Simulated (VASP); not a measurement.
The system is Mn3Sn2Cl.

```xyz
6
Lattice="6.1652 0.0000 0.0000 -3.0826 5.3392 0.0000 0.0000 0.0000 3.5054" Properties=species:S:1:pos:R:3 pbc="T T T"
Mn    3.0826    0.0000    1.7527
Mn    1.5413    2.6696    1.7527
Mn   -1.5413    2.6696    1.7527
Sn    0.0000    3.5595    0.0000
Sn    3.0826    1.7797    0.0000
Cl    0.0000    0.0000    0.0000
```

The cell was built by a generator and needn't be a form met in nature.

- Program: VASP 6.6.1
- Task: relaxation of cell and atoms
- Functional: PBEsol
- Potentials or basis: VASP PAW PBE potentials, release 64 (Mn_pv, Sn_d, Cl)
- Cutoff: 600 eV
- k mesh: 4 × 4 × 6
- Occupations: gaussian, width 0.05 eV
- Spin: collinear spin, ferromagnetic start
- Starting moments: [4.0, 4.0, 4.0, 0.0, 0.0, 0.0] μB

At the start: pressure 12.7 GPa; volume 19.23 Å³/atom.

Task: Where does the relaxation end?

Result: Over 15 steps the energy falls by 251.7 meV/atom and the volume is 19.45 Å³/atom (+1.2 %); space group P6/mmm (No. 191, to 0.05 Å); moment 10.25 μB per cell.

The path:
| step | energy change (eV) | largest force (eV/Å) | pressure (GPa) | volume (Å³) |
| --- | --- | --- | --- | --- |
| 1 | 0.0000 | 0.0000 | 12.74 | 115.39 |
| 2 | -0.6890 | 0.0000 | -4.48 | 142.60 |
| 3 | -0.8039 | 0.0000 | -0.88 | 133.78 |
| 4 | -0.8042 | 0.0000 | -1.23 | 134.43 |
| 5 | -0.9049 | 0.0000 | -1.36 | 132.63 |
| 6 | -1.1439 | 0.0000 | -2.82 | 126.72 |
| 7 | -1.4299 | 0.0000 | 1.78 | 112.94 |
| 8 | -1.4719 | 0.0000 | -1.28 | 119.63 |
| 9 | -1.5097 | 0.0000 | -0.33 | 117.16 |
| 10 | -1.5098 | 0.0000 | -0.15 | 116.77 |
| 11 | -1.5092 | 0.0000 | 0.44 | 116.06 |
| 12 | -1.5101 | 0.0000 | 0.06 | 116.50 |
| 13 | -1.5101 | 0.0000 | 0.12 | 116.48 |
| 14 | -1.5101 | 0.0000 | 0.10 | 116.49 |
| 15 | -1.5102 | 0.0000 | -0.03 | 116.73 |

Final structure:
```xyz
6
Lattice="5.5309 0.0000 0.0000 -2.7654 4.7899 0.0000 0.0000 0.0000 4.4061" Properties=species:S:1:pos:R:3 pbc="T T T"
Mn    2.7654    0.0000    2.2031
Mn    1.3827    2.3949    2.2031
Mn    4.1482    2.3949    2.2031
Sn    0.0000    3.1933    0.0000
Sn    2.7654    1.5966    0.0000
Cl    5.5309    0.0000    0.0000
```

Caveat: the PAW data sets were made with another functional, which shifts forces and pressure a little; only a ferromagnetic start was run, and an antiferromagnetic order may lie lower in energy.

Time and hardware: the PBEsol cell relaxation behind this (6 atoms in its input) took 44 min of wall time on one MPI rank of Intel Xeon Platinum 8488C (Sapphire Rapids). The command was `mpirun -np 1 vasp_std > vasp.out`. The host was shared with other jobs.
